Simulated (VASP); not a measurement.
Computed with rev-vdW-DF2, VASP's PBE PAW potentials (set 64) (plane waves; VASP 6.6.1).

VASP ran on this input.

POSCAR:
```
ZrS2
1
    1.8202553323    -3.1527747401    -0.0000000000
    1.8202553323     3.1527747401     0.0000000000
    0.0000000000     0.0000000000     5.7991755292
Zr S
1 2
Direct
  0.0000000000   0.0000000000   0.0000000000
  0.3333330000   0.6666670000   0.2492600743
  0.6666670000   0.3333330000   0.7507399257
```

### INCAR
```
# general
SYSTEM   = ZrS2
PREC     = Accurate
ENCUT    = 520
LREAL    = F
LASPH    = T

# electronic loop
EDIFF    = 1E-6
NELM     = 100
ALGO     = Normal
LMAXMIX  = 4

# smearing
ISMEAR   = 0
SIGMA    = 0.05

# functional
GGA      = MK
LUSE_VDW = T
AGGAC    = 0.0
PARAM1   = 0.1234568
PARAM2   = 0.7114
ZAB_VDW  = -1.8867

# ions
IBRION   = 2
NSW      = 60
ISIF     = 3
EDIFFG   = -0.02

# output
LWAVE    = F
LCHARG   = F
```

### KPOINTS
```
Automatic mesh
0
Gamma
6 6 4
0 0 0
```

POTCAR, in this order: Zr_sv S (PBE.64 set). Program: vasp_std.

The run wrote:

OUTCAR:
```
 ion  position               nearest neighbor table
   1  0.000  0.000  0.000-   2 2.55   3 2.55   3 2.55   2 2.55   3 2.55   2 2.55
   2  0.333  0.667  0.249-   1 2.55   1 2.55   1 2.55
   3  0.667  0.333  0.751-   1 2.55   1 2.55   1 2.55
  LATTYP: Found a hexagonal cell.
 ALAT       =     3.6405106835
 C/A-ratio  =     1.5929566024
 Subroutine PRICEL returns:
 Original cell was already a primitive cell.
 Subroutine GETGRP returns: Found 12 space group operations
The static configuration has the point symmetry D_3d.
The dynamic configuration has the point symmetry D_3d.
 Subroutine INISYM returns: Found 12 space group operations
 Subroutine IBZKPT returns following result:
 Found     24 irreducible k-points:

 Following reciprocal coordinates:
            Coordinates               Weight
  0.000000  0.000000  0.000000      1.000000
  0.166667 -0.000000  0.000000      6.000000
  0.333333 -0.000000  0.000000      6.000000
  0.500000  0.000000  0.000000      3.000000
  0.166667  0.166667  0.000000      6.000000
  0.333333  0.166667  0.000000     12.000000
  0.333333  0.333333  0.000000      2.000000
  0.000000  0.000000  0.250000      2.000000
  0.166667 -0.000000  0.250000      6.000000
 -0.000000  0.166667  0.250000      6.000000
  0.333333 -0.000000  0.250000      6.000000
 -0.000000  0.333333  0.250000      6.000000
  0.500000  0.000000  0.250000      6.000000
  0.166667  0.166667  0.250000     12.000000
  0.333333  0.166667  0.250000     12.000000
 -0.166667  0.500000  0.250000     12.000000
  0.333333  0.333333  0.250000      4.000000
  0.000000  0.000000  0.500000      1.000000
  0.166667 -0.000000  0.500000      6.000000
  0.333333 -0.000000  0.500000      6.000000
  0.500000  0.000000  0.500000      3.000000
  0.166667  0.166667  0.500000      6.000000
  0.333333  0.166667  0.500000     12.000000
  0.333333  0.333333  0.500000      2.000000
   k-points           NKPTS =     24   k-points in BZ     NKDIM =     24   number of bands    NBANDS=     16
   number of dos      NEDOS =    301   number of ions     NIONS =      3
   total plane-waves  NPLWV =  37632
   dimension x,y,z NGX =    28 NGY =   28 NGZ =   48
   dimension x,y,z NGXF=    56 NGYF=   56 NGZF=   96
   ions per type =               1   2
   PREC   = accura    normal or accurate (medium, high low for compatibility)
   ISTART =      0    job   : 0-new  1-cont  2-samecut
   ICHARG =      2    charge: 1-file 2-atom 10-const
   ISPIN  =      1    spin polarized calculation?
   LNONCOLLINEAR =      F non collinear calculations
   LSORBIT =      F    spin-orbit coupling
   INIWAV =      1    electr: 0-lowe 1-rand  2-diag
   ENCUT  =  520.0 eV  38.22 Ry    6.18 a.u.   6.77  6.77 10.78*2*pi/ulx,y,z
   NELM   =    100;   NELMIN=  2; NELMDL= -5     # of ELM steps
   EDIFF  = 0.1E-05   stopping-criterion for ELM
   LREAL  =      F    real-space projection
   NLSPLINE    = F    spline interpolate recip. space projectors
   LMAXMIX     =    4 max onsite mixed and CHGCAR
   VOSKOWN=      0    Vosko Wilk Nusair interpolation
   EDIFFG = -.2E-01   stopping-criterion for IOM
   NSW    =     60    number of steps for IOM
   NBLOCK =      1;   KBLOCK =     60    inner block; outer block
   IBRION =      2    ionic relax: 0-MD 1-quasi-New 2-CG
   NFREE  =      1    steps in history (QN), initial steepest desc. (CG)
   ISIF   =      3    stress and relaxation
   ISYM   =      2    0-nonsym 1-usesym 2-fastsym
   TEIN   =    0.0    initial temperature
   TEBEG  =    0.0;   TEEND  =   0.0 temperature during run
   SMASS  =  -3.00    Nose mass-parameter (am)
   PSTRESS=    0.0 pullay stress
   NELECT =      24.0000    total number of electrons
   EFERMI =   0.00;   METHOD = LEGACY
...
```

### OSZICAR
```
       N       E                     dE             d eps       ncg     rms          rms(c)
DAV:   1     0.182497725604E+03    0.18250E+03   -0.12245E+04   768   0.139E+03
DAV:   2    -0.901435930548E+01   -0.19151E+03   -0.18948E+03  1032   0.318E+02
DAV:   3    -0.185625870516E+02   -0.95482E+01   -0.95365E+01  1400   0.676E+01
DAV:   4    -0.187291143919E+02   -0.16653E+00   -0.16650E+00  1056   0.824E+00
DAV:   5    -0.187335640687E+02   -0.44497E-02   -0.44496E-02  1256   0.107E+00    0.172E+01
DAV:   6    -0.167050387186E+02    0.20285E+01   -0.86412E+00   896   0.164E+01    0.853E+00
DAV:   7    -0.166479661110E+02    0.57073E-01   -0.63124E-01  1168   0.481E+00    0.393E+00
DAV:   8    -0.166524896153E+02   -0.45235E-02   -0.82859E-02  1040   0.198E+00    0.758E-01
DAV:   9    -0.166525972489E+02   -0.10763E-03   -0.10811E-02  1024   0.731E-01    0.446E-01
DAV:  10    -0.166528010006E+02   -0.20375E-03   -0.17494E-03  1152   0.319E-01    0.180E-01
DAV:  11    -0.166527556158E+02    0.45385E-04   -0.16035E-04  1056   0.934E-02    0.484E-02
DAV:  12    -0.166527684164E+02   -0.12801E-04   -0.36857E-05   984   0.440E-02    0.235E-02
DAV:  13    -0.166527675283E+02    0.88815E-06   -0.22693E-06   816   0.841E-03
   1 F= -.16652768E+02 E0= -.16652768E+02  d E =-.166528E+02
       N       E                     dE             d eps       ncg     rms          rms(c)
DAV:   1    -0.167847286651E+02   -0.13196E+00   -0.49342E+00   848   0.205E+01    0.406E+00
DAV:   2    -0.166750851210E+02    0.10964E+00   -0.34541E-01   824   0.563E+00    0.138E+00
DAV:   3    -0.166443223976E+02    0.30763E-01   -0.12415E-01  1104   0.255E+00    0.477E-01
DAV:   4    -0.166464946532E+02   -0.21723E-02   -0.68149E-03  1024   0.506E-01    0.265E-01
DAV:   5    -0.166481225717E+02   -0.16279E-02   -0.57579E-03  1304   0.360E-01    0.107E-01
DAV:   6    -0.166482169691E+02   -0.94397E-04   -0.23106E-04  1152   0.101E-01    0.490E-02
DAV:   7    -0.166482118308E+02    0.51382E-05   -0.22519E-05  1056   0.407E-02    0.205E-02
DAV:   8    -0.166482102090E+02    0.16219E-05   -0.29925E-06   856   0.142E-02    0.585E-03
DAV:   9    -0.166482102004E+02    0.85934E-08   -0.52445E-07   576   0.534E-03
   2 F= -.16648210E+02 E0= -.16648210E+02  d E =0.455733E-02
       N       E                     dE             d eps       ncg     rms          rms(c)
DAV:   1    -0.167052777623E+02   -0.57068E-01   -0.16336E+00   840   0.117E+01    0.242E+00
DAV:   2    -0.166669549316E+02    0.38323E-01   -0.10318E-01   832   0.309E+00    0.782E-01
DAV:   3    -0.166575288055E+02    0.94261E-02   -0.46236E-02  1112   0.151E+00    0.305E-01
DAV:   4    -0.166583299028E+02   -0.80110E-03   -0.22896E-03   984   0.310E-01    0.175E-01
DAV:   5    -0.166588762577E+02   -0.54635E-03   -0.14991E-03  1304   0.190E-01    0.708E-02
DAV:   6    -0.166589640211E+02   -0.87763E-04   -0.16268E-04  1344   0.769E-02    0.189E-02
DAV:   7    -0.166589624809E+02    0.15402E-05   -0.45387E-06   880   0.190E-02    0.601E-03
DAV:   8    -0.166589621982E+02    0.28271E-06   -0.90827E-07   560   0.690E-03
   3 F= -.16658962E+02 E0= -.16658962E+02  d E =-.619467E-02
```

File OUTCAR:
```
------------------------ aborting loop because EDIFF is reached ----------------------------------------
  FORCE on cell =-STRESS in cart. coord.  units (eV):
  Direction    XX          YY          ZZ          XY          YZ          ZX
  --------------------------------------------------------------------------------------
  Total       -0.0076818     -0.0076818     -0.0251302     -0.0000000      0.0000000      0.0000000
  in kB       -0.1822586     -0.1822586     -0.5962393     -0.0000000      0.0000000      0.0000000
  external PRESSURE =      -0.3202522 kB  Pullay stress =       0.0000000 kB
  volume of cell :       67.53
      direct lattice vectors                 reciprocal lattice vectors
     1.829335920 -3.168502779 -0.000000000     0.273323229 -0.157803239  0.000000000
     1.829335920  3.168502779  0.000000000     0.273323229  0.157803239  0.000000000
     0.000000000  0.000000000  5.825159589     0.000000000 -0.000000000  0.171669116
 POSITION                                       TOTAL-FORCE (eV/Angst)
 -----------------------------------------------------------------------------------
      0.00000      0.00000      0.00000        -0.000000      0.000000      0.000000
      1.82934      1.05617      1.45703         0.000000     -0.000000      0.013071
      1.82934     -1.05617      4.36813        -0.000000      0.000000     -0.013071
 -----------------------------------------------------------------------------------
    total drift:                               -0.000000      0.000000      0.000000
  FREE ENERGIE OF THE ION-ELECTRON SYSTEM (eV)
  ---------------------------------------------------
  free  energy   TOTEN  =       -16.6589621982 eV

  energy  without entropy=      -16.6589621982  energy(sigma->0) =      -16.65896220

 reached required accuracy - stopping structural energy minimisation
```
(Selected blocks of OUTCAR.)

CONTCAR:
```
ZrS2
   1.00000000000000
     1.8293359195070360   -3.1685027788315261   -0.0000000000000000
     1.8293359195070360    3.1685027788315261    0.0000000000000000
     0.0000000000000000    0.0000000000000000    5.8251595894664119
  Zr              S
     1     2
Direct
     0.0000000000000000    0.0000000000000000    0.0000000000000000
     0.3333330000000032    0.6666669999999968    0.2501268514570128
     0.6666669999999968    0.3333330000000032    0.7498731485429873
```

The compound is ZrS2 in the 1T layered structure. This run relaxes it. Symmetry was kept, so distortions that lower it aren't found. The start is the result of an earlier pass.
